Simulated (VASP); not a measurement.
Here is a VASP 6.6.1 calculation.

INCAR

```
SYSTEM = GaB5
  ALGO = Normal
  EDIFF = 1E-6
  ENCUT = 520
  GGA = PE
  ISIF = 2
  ISMEAR = 0
  LASPH = .True.
  LCHARG = .False.
  LREAL = .False.
  LWAVE = .False.
  NBANDS = 23
  NELM = 80
  PREC = Accurate
  SIGMA = 0.1
```

Contents of KPOINTS:

```
k-points
0
Gamma
  6 6 6
  0 0 0
```

Contents of POSCAR:

```
GaB5
1.0
    0.0000000000      3.0324179100      3.0324179100
    3.0324179100      0.0000000000      3.0324179100
    3.0324179100      3.0324179100      0.0000000000
Ga B
1 5
Direct
    0.2500000000      0.2500000000      0.2500000000
    0.3971402300      0.3971402300      0.3971402300
    0.3971402300      0.3971402300      0.8085793100
    0.3971402300      0.8085793100      0.3971402300
    0.8085793100      0.3971402300      0.3971402300
    0.7500000000      0.7500000000      0.7500000000
```

Potentials or basis: VASP PAW PBE potentials, release 64 (Ga_d, B).

Command:

```sh
$ cat potpaw_PBE.64/Ga_d/POTCAR potpaw_PBE.64/B/POTCAR > POTCAR
$ mpirun -np 1 vasp_std > vasp.out
```

Question: What does it give for the largest force?

Answer: 16.445 eV/Å.

Question: Estimate the band gap on the k mesh.

Answer: None (metal or under the smearing width).

Question: Estimate the pressure.

Answer: 96.7 GPa.

Forces in eV/Å, atoms in the order of the input:
```
Ga   0.000  0.000  0.000
B    9.495  9.495  9.495
B   -9.495 -9.495  9.495
B   -9.495  9.495 -9.495
B    9.495 -9.495 -9.495
B    0.000  0.000  0.000
```

Caveat: the pressure on the cell as given is tens of GPa; forces of over 1 eV/Å show positions far from the minimum, so gaps and moduli don't describe the material at rest.

The PBE single point behind this (6 atoms in its input) took 9.2 s (wall time) on one MPI rank of Intel Xeon 6975P-C (Granite Rapids). The host was shared with other jobs.
